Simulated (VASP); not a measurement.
All values below come from modified Becke-Johnson potential (mBJ) with spin-orbit coupling, VASP's PBE PAW potentials (set 64) (plane waves; VASP 6.6.1).

The input files of a VASP run:

File POSCAR:
```
CsSnBr3
1
    5.9107889844     0.0000000000     0.0000000000
    0.0000000000     5.9107889844     0.0000000000
    0.0000000000     0.0000000000     5.9107889844
Cs Sn Br
1 1 3
Direct
  0.0000000000   0.0000000000   0.0000000000
  0.5000000000   0.5000000000   0.5000000000
  0.5000000000   0.0000000000   0.5000000000
  0.0000000000   0.5000000000   0.5000000000
  0.5000000000   0.5000000000   0.0000000000
```

INCAR:
```
! general
SYSTEM      =  CsSnBr3
PREC        =  Accurate
ENCUT       =  400
LREAL       =  .False.
LASPH       =  .True.

! electronic loop
EDIFF       =  1E-6
NELM        =  200
ALGO        =  Normal
LMAXMIX     =  4
LMIXTAU     =  .True.

! smearing
ISMEAR      =  0
SIGMA       =  0.05

! functional
METAGGA     =  MBJ
GGA_COMPAT  =  .False.

! spin
MAGMOM      =  0 0 0 0 0 0 0 0 0 0 0 0 0 0 0
LSORBIT     =  .True.

! ions
ISIF        =  0

! output
LWAVE       =  .False.
LCHARG      =  .False.
```

### KPOINTS_OPT
```
k-points along high-symmetry lines
11
Line-mode
Reciprocal
  0.000000   0.000000   0.000000 ! GAMMA
  0.000000   0.500000   0.000000 ! X

  0.000000   0.500000   0.000000 ! X
  0.500000   0.500000   0.000000 ! M

  0.500000   0.500000   0.000000 ! M
  0.000000   0.000000   0.000000 ! GAMMA

  0.000000   0.000000   0.000000 ! GAMMA
  0.500000   0.500000   0.500000 ! R

  0.500000   0.500000   0.500000 ! R
  0.000000   0.500000   0.000000 ! X

  0.500000   0.500000   0.500000 ! R
  0.500000   0.500000   0.000000 ! M
```

**KPOINTS**
```
Automatic mesh
0
Gamma
4 4 4
0 0 0
```

POTCAR, in this order: Cs_sv Sn_d Br (PBE.64 set). Program: vasp_ncl. Read from the step before: WAVECAR.

Output

File OUTCAR:
```
 ion  position               nearest neighbor table
   1  0.000  0.000  0.000-
   2  0.500  0.500  0.500-   3 2.96   4 2.96   5 2.96   5 2.96   3 2.96   4 2.96
   3  0.500  0.000  0.500-   2 2.96   2 2.96
   4  0.000  0.500  0.500-   2 2.96   2 2.96
   5  0.500  0.500  0.000-   2 2.96   2 2.96
  LATTYP: Found a simple cubic cell.
 ALAT       =     5.9107889844
 Subroutine PRICEL returns:
 Original cell was already a primitive cell.
 Subroutine GETGRP returns: Found 48 space group operations
The static configuration has the point symmetry O_h .
The dynamic configuration has the point symmetry O_h .
The overall configuration has the point symmetry O_h .
 Subroutine INISYM returns: Found 48 space group operations
 Subroutine IBZKPT returns following result:
 Found     10 irreducible k-points:

 Following reciprocal coordinates:
            Coordinates               Weight
  0.000000  0.000000  0.000000      1.000000
  0.250000  0.000000  0.000000      6.000000
  0.500000  0.000000  0.000000      3.000000
  0.250000  0.250000  0.000000     12.000000
  0.500000  0.250000  0.000000     12.000000
...
```

**OSZICAR**
```
       N       E                     dE             d eps       ncg     rms          rms(c)
DAV:   1     0.106620658922E+04    0.10662E+04   -0.85547E+00  1096   0.270E+01    0.507E+00
DAV:   2     0.106529810873E+04   -0.90848E+00   -0.70796E+00  1080   0.231E+01    0.200E+01
DAV:   3     0.106473985280E+04   -0.55826E+00   -0.22620E-01  1352   0.269E+00    0.211E+01
DAV:   4     0.106535713890E+04    0.61729E+00   -0.45056E-01  1076   0.463E+00    0.191E+01
DAV:   5     0.106701483659E+04    0.16577E+01   -0.94191E-01  1056   0.744E+00    0.171E+01
DAV:   6     0.106693261611E+04   -0.82220E-01   -0.22154E-02  1144   0.134E+00    0.182E+01
DAV:   7     0.106722188215E+04    0.28927E+00   -0.25695E-01  1052   0.280E+00    0.205E+01
DAV:   8     0.106720139875E+04   -0.20483E-01   -0.34428E-02  1072   0.111E+00    0.172E+01
DAV:   9     0.106554628957E+04   -0.16551E+01   -0.38960E-01  1164   0.524E+00    0.287E+01
DAV:  10     0.106823784057E+04    0.26916E+01   -0.43337E+00  1040   0.149E+01    0.342E+01
DAV:  11     0.106812646737E+04   -0.11137E+00   -0.43143E-02  1232   0.134E+00    0.341E+01
DAV:  12     0.106767067276E+04   -0.45579E+00   -0.38756E-01  1088   0.397E+00    0.411E+01
DAV:  13     0.106853476111E+04    0.86409E+00   -0.15616E-01  1080   0.322E+00    0.334E+01
DAV:  14     0.106876122629E+04    0.22647E+00   -0.11881E-02  1300   0.104E+00    0.325E+01
DAV:  15     0.106884583104E+04    0.84605E-01   -0.58158E-02  1076   0.183E+00    0.295E+01
DAV:  16     0.106916068712E+04    0.31486E+00   -0.71062E-02  1104   0.216E+00    0.321E+01
DAV:  17     0.106917697078E+04    0.16284E-01   -0.32824E-01  1052   0.396E+00    0.370E+01
DAV:  18     0.106919688326E+04    0.19912E-01   -0.75974E-02  1056   0.188E+00    0.346E+01
DAV:  19     0.106898657101E+04   -0.21031E+00   -0.54327E-02  1068   0.205E+00    0.356E+01
DAV:  20     0.107042477511E+04    0.14382E+01   -0.97170E-02  1052   0.253E+00    0.259E+01
DAV:  21     0.105020753452E+04   -0.20217E+02   -0.15932E+02  1208   0.117E+02    0.185E+02
DAV:  22     0.105029971058E+04    0.92176E-01   -0.22522E+01  1464   0.961E+01    0.157E+02
DAV:  23     0.105699672982E+04    0.66970E+01   -0.35819E+01  1120   0.446E+01    0.111E+02
DAV:  24     0.105750206541E+04    0.50534E+00   -0.67280E+00  1116   0.223E+01    0.105E+02
DAV:  25     0.105799839795E+04    0.49633E+00   -0.16991E+00  1116   0.118E+01    0.108E+02
DAV:  26     0.105794648395E+04   -0.51914E-01   -0.25576E-01  1192   0.440E+00    0.108E+02
DAV:  27     0.105762035715E+04   -0.32613E+00   -0.71105E-01  1072   0.819E+00    0.108E+02
DAV:  28     0.106179195545E+04    0.41716E+01   -0.21952E+01  1048   0.580E+01    0.111E+02
DAV:  29     0.106050732969E+04   -0.12846E+01   -0.22393E+01  1048   0.404E+01    0.113E+02
DAV:  30     0.105713098825E+04   -0.33763E+01   -0.10486E+01  1056   0.267E+01    0.112E+02
DAV:  31     0.106260262546E+04    0.54716E+01   -0.29672E+00  1136   0.123E+01    0.956E+01
DAV:  32     0.106788107271E+04    0.52784E+01   -0.87832E+00  1052   0.252E+01    0.916E+01
DAV:  33     0.107070099332E+04    0.28199E+01   -0.51860E+00  1056   0.185E+01    0.105E+02
DAV:  34     0.106839074600E+04   -0.23102E+01   -0.10804E+01  1044   0.259E+01    0.911E+01
DAV:  35     0.106554081153E+04   -0.28499E+01   -0.26636E+00  1092   0.147E+01    0.833E+01
```

### OUTCAR
```


     CMBJ =    1.0000

     CMBJA=   -0.0120

     CMBJB=    1.0230

     CMBJE=    0.5000

    CMBJ =       NaN
```
(Selected blocks of OUTCAR.)

**stdout**
```
...
DAV:  12     0.106767067276E+04   -0.45579E+00   -0.38756E-01  1088   0.397E+00    0.411E+01
DAV:  13     0.106853476111E+04    0.86409E+00   -0.15616E-01  1080   0.322E+00    0.334E+01
DAV:  14     0.106876122629E+04    0.22647E+00   -0.11881E-02  1300   0.104E+00    0.325E+01
DAV:  15     0.106884583104E+04    0.84605E-01   -0.58158E-02  1076   0.183E+00    0.295E+01
DAV:  16     0.106916068712E+04    0.31486E+00   -0.71062E-02  1104   0.216E+00    0.321E+01
DAV:  17     0.106917697078E+04    0.16284E-01   -0.32824E-01  1052   0.396E+00    0.370E+01
DAV:  18     0.106919688326E+04    0.19912E-01   -0.75974E-02  1056   0.188E+00    0.346E+01
DAV:  19     0.106898657101E+04   -0.21031E+00   -0.54327E-02  1068   0.205E+00    0.356E+01
DAV:  20     0.107042477511E+04    0.14382E+01   -0.97170E-02  1052   0.253E+00    0.259E+01
DAV:  21     0.105020753452E+04   -0.20217E+02   -0.15932E+02  1208   0.117E+02    0.185E+02
DAV:  22     0.105029971058E+04    0.92176E-01   -0.22522E+01  1464   0.961E+01    0.157E+02
DAV:  23     0.105699672982E+04    0.66970E+01   -0.35819E+01  1120   0.446E+01    0.111E+02
DAV:  24     0.105750206541E+04    0.50534E+00   -0.67280E+00  1116   0.223E+01    0.105E+02
DAV:  25     0.105799839795E+04    0.49633E+00   -0.16991E+00  1116   0.118E+01    0.108E+02
DAV:  26     0.105794648395E+04   -0.51914E-01   -0.25576E-01  1192   0.440E+00    0.108E+02
DAV:  27     0.105762035715E+04   -0.32613E+00   -0.71105E-01  1072   0.819E+00    0.108E+02
DAV:  28     0.106179195545E+04    0.41716E+01   -0.21952E+01  1048   0.580E+01    0.111E+02
DAV:  29     0.106050732969E+04   -0.12846E+01   -0.22393E+01  1048   0.404E+01    0.113E+02
DAV:  30     0.105713098825E+04   -0.33763E+01   -0.10486E+01  1056   0.267E+01    0.112E+02
DAV:  31     0.106260262546E+04    0.54716E+01   -0.29672E+00  1136   0.123E+01    0.956E+01
DAV:  32     0.106788107271E+04    0.52784E+01   -0.87832E+00  1052   0.252E+01    0.916E+01
DAV:  33     0.107070099332E+04    0.28199E+01   -0.51860E+00  1056   0.185E+01    0.105E+02
DAV:  34     0.106839074600E+04   -0.23102E+01   -0.10804E+01  1044   0.259E+01    0.911E+01
DAV:  35     0.106554081153E+04   -0.28499E+01   -0.26636E+00  1092   0.147E+01    0.833E+01

 -----------------------------------------------------------------------------
|                                                                             |
|     EEEEEEE  RRRRRR   RRRRRR   OOOOOOO  RRRRRR      ###     ###     ###     |
|     E        R     R  R     R  O     O  R     R     ###     ###     ###     |
|     E        R     R  R     R  O     O  R     R     ###     ###     ###     |
|     EEEEE    RRRRRR   RRRRRR   O     O  RRRRRR       #       #       #      |
|     E        R   R    R   R    O     O  R   R                               |
|     E        R    R   R    R   O     O  R    R      ###     ###     ###     |
|     EEEEEEE  R     R  R     R  OOOOOOO  R     R     ###     ###     ###     |
|                                                                             |
|     EDDAV: Call to ZHEGV failed. Returncode = 7 1 8                         |
|                                                                             |
|       ---->  I REFUSE TO CONTINUE WITH THIS SICK JOB ... BYE!!! <----       |
|                                                                             |
 -----------------------------------------------------------------------------
```

VASP stops with an error: EDDAV: Call to ZHEGV failed. Returncode = 7 1 8 ----> I REFUSE TO CONTINUE WITH THIS SICK JOB ... BYE!!! <----

mBJ is a potential without an energy functional, so only the levels count.

The structure comes from a computed database's CsSnBr3 entry (Pm-3m); how it stands against other phases isn't given here. It was relaxed first. The cell's shape comes from a PBE relaxation.
